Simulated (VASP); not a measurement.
```xyz
2
Lattice="0.0000 3.1426 3.1426 3.1426 0.0000 3.1426 3.1426 3.1426 0.0000" Properties=species:S:1:pos:R:3 pbc="T T T"
Sn     0.0000     0.0000     0.0000
Sn     1.5713     1.5713     1.5713
```

The numbers are results of LDA (Ceperley-Alder, Perdew-Zunger), VASP's LDA PAW potentials (set 64) (plane waves; VASP), not measurements. Settings: 500 eV cut-off, 10×10×10 Γ-centred mesh, first-order Methfessel-Paxton smearing of 0.10 eV, potentials Sn_d.

Unless said otherwise, spin-orbit coupling is left out, though it shifts the bands of the heavy elements here.

Task: Predict the energy per atom (σ→0), pressure, band gap (on the k-mesh) with the smallest direct gap where there is one.

Result: 
```yaml
band gap (on the k-mesh): none (metal, semimetal or under 0.01 eV)
energy per atom (σ→0): -4.428 eV/atom
pressure: 5.02 GPa
```

The absolute energy has meaning only against runs of the same code, potentials and settings.

The compound is Sn in the diamond structure, grey tin, stable below 13 °C. It was relaxed first under an external pressure of 5 GPa.
